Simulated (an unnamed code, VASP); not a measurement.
# Cross-check of SiTe2 between VASP and the unnamed code, part 2 of 2

One calculation is typed for both programs; each brings its own data sets. How far apart do they land? The cell is generated by rule, not measured, and may not be a known phase. The cell is taken from a series of runs on this material, whose earlier steps may have relaxed, scaled, displaced or heated it; both programs get it as it stands.

VASP 6.6.1 and the unnamed code.

So far: Set-up; the unnamed code: relaxation of cell and atoms, r2SCAN.

### Step 3. VASP: relaxation of cell and atoms, r2SCAN

Level of this step: r2SCAN; plane waves and PAW (Si, Te); invented cell (VASP).

The same cell, functional, mesh and smearing now go to VASP, with its own data sets.

Lines of VASP's logs that name or quote its potential files are left out.

INCAR

```
SYSTEM = SiTe2
PREC = Accurate
ENCUT = 550
EDIFF = 1E-07
NELM = 120
ISMEAR = 1
SIGMA = 0.2
LREAL = .FALSE.
ALGO = Normal
METAGGA = R2SCAN
LASPH = .TRUE.
NBANDS = 22
LORBIT = 11
LWAVE = .FALSE.
LCHARG = .FALSE.
ISIF = 3
IBRION = 2
NSW = 80
EDIFFG = -0.005
GGA_COMPAT = .FALSE.
NELMIN = 4
LMIXTAU = .TRUE.
KPAR = 2
```

POSCAR

```
SiTe2
1.0
    6.4742460000      0.0000000000      0.0000000000
    0.0000000000      6.4742460000      0.0000000000
    0.0000000000      0.0000000000      4.0313820000
Si Te
2 4
Direct
    0.0000000000      0.0000000000      0.0000000000
    0.5000000000      0.5000000000      0.5000000000
    0.3022546564      0.3022546564      0.0000000000
    0.6977454981      0.6977454981      0.0000000000
    0.8022546564      0.1977453436      0.5000000000
    0.1977453436      0.8022546564      0.5000000000
```

KPOINTS

```
Automatic mesh
0
Gamma
6 6 12
0 0 0
```

PAW data sets: Si and Te (PBE family, release 64).

Command:

```sh
> mpirun -np 2 vasp_std
```

Numbers of over 12 decimals in the logs are rounded to 6 here.

Log:

```text
[banner, memory and clock lines left out]
running    2 mpi-ranks, on    1 nodes
 distrk:  each k-point on    1 cores,    2 groups
 distr:  one band on    1 cores,    1 groups

 POSCAR found type information on POSCAR SiTe
 POSCAR found :  2 types and       6 ions
|                                                                             |
|               ----> ADVICE to this user running VASP <----                  |
|                                                                             |
|     You enforced a specific xc type in the INCAR file but a different       |
|     [... a line on the potential file left out ...]
|     I HOPE YOU KNOW WHAT YOU ARE DOING!                                     |
|                                                                             |

 LDA part: xc-table for (None), standard interpolation
 POSCAR, INCAR and KPOINTS ok, starting setup
 FFT: planning ... GRIDC
 FFT: planning ... GRID_SOFT
 FFT: planning ... GRID
 WAVECAR not read
 entering main loop
       N       E                     dE             d eps       ncg     rms          rms(c)
DAV:   1     0.413273014031E+02    0.41327E+02   -0.12584E+04  3080   0.126E+03
DAV:   2    -0.111820165549E+03   -0.15315E+03   -0.14629E+03  3992   0.179E+02
DAV:   3    -0.122375382741E+03   -0.10555E+02   -0.10165E+02  3882   0.489E+01
DAV:   4    -0.122617810930E+03   -0.24243E+00   -0.24111E+00  3788   0.853E+00
DAV:   5    -0.122625349143E+03   -0.75382E-02   -0.75363E-02  4258   0.157E+00    0.109E+01
DAV:   6    -0.118997290249E+03    0.36281E+01   -0.31390E-01  3452   0.447E+00    0.783E+00
DAV:   7    -0.115496407829E+03    0.35009E+01   -0.19734E+00  3668   0.721E+00    0.417E+00
DAV:   8    -0.117099768982E+03   -0.16034E+01   -0.41289E-01  3398   0.436E+00    0.841E-01
DAV:   9    -0.117484097461E+03   -0.38433E+00   -0.14307E-01  3656   0.256E+00    0.713E-01
DAV:  10    -0.117565334613E+03   -0.81237E-01   -0.75249E-02  3278   0.231E+00    0.261E-01
DAV:  11    -0.117566967943E+03   -0.16333E-02   -0.10160E-02  3368   0.759E-01    0.253E-01
DAV:  12    -0.117564197667E+03    0.27703E-02   -0.48454E-03  3596   0.516E-01    0.176E-01
DAV:  13    -0.117568081311E+03   -0.38836E-02   -0.10225E-03  3584   0.239E-01    0.103E-01
DAV:  14    -0.117571634208E+03   -0.35529E-02   -0.17314E-03  3392   0.339E-01    0.460E-02
DAV:  15    -0.117571661259E+03   -0.27050E-04   -0.59662E-05  3796   0.475E-02    0.414E-02
DAV:  16    -0.117571680882E+03   -0.19623E-04   -0.20479E-05  3480   0.391E-02    0.199E-02
DAV:  17    -0.117571708492E+03   -0.27611E-04   -0.12745E-05  3482   0.296E-02    0.157E-02
DAV:  18    -0.117571732165E+03   -0.23673E-04   -0.87221E-06  3302   0.282E-02    0.117E-02
DAV:  19    -0.117571733263E+03   -0.10981E-05   -0.92470E-07  4292   0.786E-03    0.744E-03
DAV:  20    -0.117571733220E+03    0.43313E-07   -0.37938E-08  1882   0.152E-03
   1 F= -.11757173E+03 E0= -.11757219E+03  d E =-.117572E+03
[...]
2 F= -.11757187E+03 E0= -.11757224E+03  d E =-.135088E-03
[...]
3 F= -.11757188E+03 E0= -.11757217E+03  d E =-.143649E-03
[...]
4 F= -.11757189E+03 E0= -.11757221E+03  d E =-.152393E-03
[...]
5 F= -.11757198E+03 E0= -.11757218E+03  d E =-.977242E-04
 trial-energy change:   -0.000098  1 .order   -0.000095   -0.000137   -0.000053
 step:   1.5039(harm=  1.6384)  dis= 0.00087  next Energy=  -117.571997 (dE=-0.111E-03)
 bond charge predicted
       N       E                     dE             d eps       ncg     rms          rms(c)
DAV:   1    -0.117572014468E+03   -0.31127E-04   -0.12668E-03  3332   0.162E-01    0.289E-02
DAV:   2    -0.117572001110E+03    0.13358E-04   -0.44368E-05  3636   0.366E-02    0.125E-02
DAV:   3    -0.117571999432E+03    0.16781E-05   -0.10813E-05  3586   0.189E-02    0.471E-03
DAV:   4    -0.117571999813E+03   -0.38118E-06   -0.18076E-06  3564   0.821E-03    0.250E-03
DAV:   5    -0.117572000120E+03   -0.30714E-06   -0.66808E-07  3410   0.631E-03    0.140E-03
DAV:   6    -0.117572000387E+03   -0.26738E-06   -0.34760E-07  2852   0.492E-03    0.668E-04
DAV:   7    -0.117572000463E+03   -0.75795E-07   -0.17845E-07  1912   0.356E-03
   6 F= -.11757200E+03 E0= -.11757214E+03  d E =-.114850E-03
 curvature:  -1.30 expect dE=-0.167E-05 dE for cont linesearch -0.643E-06
 trial: gam=-0.06477 g(F)=  0.663E-06 g(S)=  0.626E-06 ort = 0.106E-04 (trialstep = 0.111E+01)
 search vector abs. value=  0.867E-06
 reached required accuracy - stopping structural energy minimisation
```

OUTCAR, selected parts (step 3):

```text
ion  position               nearest neighbor table
   1  0.000  0.000  0.000-   5 2.71   6 2.71   5 2.71   6 2.71   4 2.77   3 2.77
   2  0.500  0.500  0.500-   3 2.71   3 2.71   4 2.71   4 2.71   5 2.77   6 2.77
   3  0.302  0.302  0.000-   2 2.71   2 2.71   1 2.77   4 3.62
   4  0.698  0.698  0.000-   2 2.71   2 2.71   1 2.77   3 3.62
   5  0.802  0.198  0.500-   1 2.71   1 2.71   2 2.77   6 3.62
   6  0.198  0.802  0.500-   1 2.71   1 2.71   2 2.77   5 3.62

  LATTYP: Found a simple tetragonal cell.
 ALAT       =     6.4742460000
 C/A-ratio  =     0.6226797684

 Subroutine GETGRP returns: Found 16 space group operations
 (whereof  8 operations were pure point group operations)

The static configuration has the point symmetry D_2h.
 The point group associated with its full space group is D_4h.

 Found     70 irreducible k-points:

   k-points           NKPTS =     70   k-points in BZ     NKDIM =     70   number of bands    NBANDS=     22

   dimension x,y,z NGX =    50 NGY =   50 NGZ =   32
   dimension x,y,z NGXF=   100 NGYF=  100 NGZF=   64

   ENCUT  =  550.0 eV  40.42 Ry    6.36 a.u.  12.38 12.38  7.71*2*pi/ulx,y,z

   NELECT =      32.0000    total number of electrons

 k-points in reciprocal lattice and weights: Automatic mesh
   0.00000000  0.00000000  0.00000000       0.002
   0.16666667  0.00000000  0.00000000       0.009
   0.33333333  0.00000000  0.00000000       0.009
   0.50000000  0.00000000  0.00000000       0.005
   0.16666667  0.16666667  0.00000000       0.009
   0.33333333  0.16666667  0.00000000       0.019
   0.50000000  0.16666667  0.00000000       0.009
   0.33333333  0.33333333  0.00000000       0.009
   0.50000000  0.33333333  0.00000000       0.009
[...]
0.50000000  0.33333333  0.50000000       0.009
   0.50000000  0.50000000  0.50000000       0.002

 average (electrostatic) potential at core
       1 -87.5395       2 -87.5395       3 -93.3353       4 -93.3353       5 -93.3353
       6 -93.3353

 E-fermi :   5.9879

 k-point     1 :       0.0000    0.0000    0.0000
  band No.  band energies     occupation
    ...
     10       2.0816      2.00000
     11       3.8796      2.00000
     12       4.5044      2.00000
     13       4.9907      2.00000
     14       4.9907      2.00000
     15       6.0760      0.32881
     16       6.0760      0.32878
     17       6.4583     -0.00437
     18       6.9220     -0.00000
     19       8.0928     -0.00000
    ...

 k-point     2 :       0.1667    0.0000    0.0000
  band No.  band energies     occupation
    ...
     11       3.6382      2.00000
     12       4.2506      2.00000
     13       5.0375      2.00000
     14       5.1352      2.00000
     15       5.8124      2.01463
     16       6.0736      0.34299
     17       6.4846     -0.00249
     18       6.6563     -0.00002
     19       8.0571     -0.00000
     20       8.3358     -0.00000
    ...

 k-point     3 :       0.3333    0.0000    0.0000
  band No.  band energies     occupation
    ...
     12       3.8409      2.00000
     13       5.1569      2.00000
     14       5.1691      2.00000
     15       5.2932      2.00001
     16       5.9715      1.13851
     17       6.4515     -0.00502
     18       6.4534     -0.00483
     19       8.0745     -0.00000
     20       8.6720     -0.00000
     21       9.0323     -0.00000
    ...

  Total       -0.0045078     -0.0045078     -0.0060973      0.0000000      0.0000000      0.0000000
  in kB       -0.0426961     -0.0426961     -0.0577514      0.0000000      0.0000000      0.0000000
  external PRESSURE =      -0.0477145 kB  Pullay stress =       0.0000000 kB

  energy-cutoff  :      550.00
  volume of cell :      169.16
      direct lattice vectors                 reciprocal lattice vectors
     6.484298494  0.000000000  0.000000000     0.154218687 -0.000000000  0.000000000
     0.000000000  6.484298494  0.000000000    -0.000000000  0.154218687  0.000000000
     0.000000000  0.000000000  4.023116578     0.000000000  0.000000000  0.248563516

 POSITION                                       TOTAL-FORCE (eV/Angst)
 -----------------------------------------------------------------------------------
      0.00000      0.00000      0.00000         0.000000      0.000000      0.000000
      3.24215      3.24215      2.01156         0.000000      0.000000      0.000000
      1.95814      1.95814      0.00000        -0.001310     -0.001310      0.000000
      4.52616      4.52616      0.00000         0.001310      0.001310     -0.000000
      5.20029      1.28401      2.01156        -0.001310      0.001310     -0.000000
      1.28401      5.20029      2.01156         0.001310     -0.001310      0.000000
 -----------------------------------------------------------------------------------
    total drift:                               -0.000245     -0.000245     -0.000000

  FREE ENERGIE OF THE ION-ELECTRON SYSTEM (eV)
  ---------------------------------------------------
  free  energy   TOTEN  =      -117.5720004631 eV

  energy  without entropy=     -117.5724270664  energy(sigma->0) =     -117.57214266

 reached required accuracy - stopping structural energy minimisation

 total charge
# of ion       s       p       d       tot
------------------------------------------
    1        0.788   0.698   0.000   1.486
    2        0.788   0.698   0.000   1.486
    3        1.398   1.962   0.041   3.401
    4        1.398   1.962   0.041   3.401
    5        1.398   1.962   0.041   3.401
    6        1.398   1.962   0.041   3.401
--------------------------------------------------
tot          7.167   9.243   0.164  16.574

[... 3 further parts left out ...]
```

CONTCAR:

```
SiTe2
   1.00000000000000
     6.4842984943138013    0.0000000000000000    0.0000000000000000
     0.0000000000000000    6.4842984943138013    0.0000000000000000
     0.0000000000000000    0.0000000000000000    4.0231165779740250
  Si              Te
     2     4
Direct
     0.0000000000000000    0.0000000000000000    0.0000000000000000
     0.5000000000000000    0.5000000000000000    0.5000000000000000
     0.3019821572699792    0.3019821572699792    0.0000000000000000
     0.6980179972300211    0.6980179972300211    0.0000000000000000
     0.8019821572699792    0.1980178427300208    0.5000000000000000
     0.1980178427300208    0.8019821572699792    0.5000000000000000
```

The run keeps the 16 symmetry operations of its start, so it cannot find a distortion of lower symmetry.

### Step 4. Differences

Known differences besides the potentials themselves: VASP keeps PBE cores, the unnamed code makes them for the functional; the data sets hold 72 valence electrons in the unnamed code (on its default PAW (the set named soft_2) files) and 32 in VASP; the cutoff is 500 eV in the unnamed code and 550 eV in VASP; the unnamed code adds a Pulay correction to the stress that steers its cell, VASP none. Total energies have different zeros and are not compared.

Both answers:

```
                                         quantity  unnamed   VASP  difference
                                      volume (Å³)  169.07  169.16     -0.05 %
edge a after relaxation, in the typed setting (Å)   6.484   6.484     -0.01 %
edge c after relaxation, in the typed setting (Å)   4.022   4.023     -0.03 %
```

### Step 5. Results

```yaml
difference_in_volume_relaxation_of_cell_and_atoms_r2scan: -0.052 %
```

The difference in volume is -0.052 % (relaxation of cell and atoms, r2SCAN), within the 1.2 % picked in this series as the mark of a large difference, as far as the stopping tolerances let one tell. The data sets hold unlike numbers of valence electrons (72 in the unnamed code and 32 in VASP), so part of the differences may come from the potentials. How closely two codes agree says nothing of how well the functional describes the real material.

[Lines on the potential files, build, host, timing and source positions are cut from VASP's logs without a mark.]

[Logs are printed without paths, hosts, clocks, repeated set-up lines and the standing remarks that a program may print on its own settings, such as how far it seeks lower states.]

[Hosts, paths, dates, database ids (printed as entryN), source tags and the programs' standing remarks are cut or masked in the printed files.]

[VASP runs that did not converge can be left out without a line of their own.]
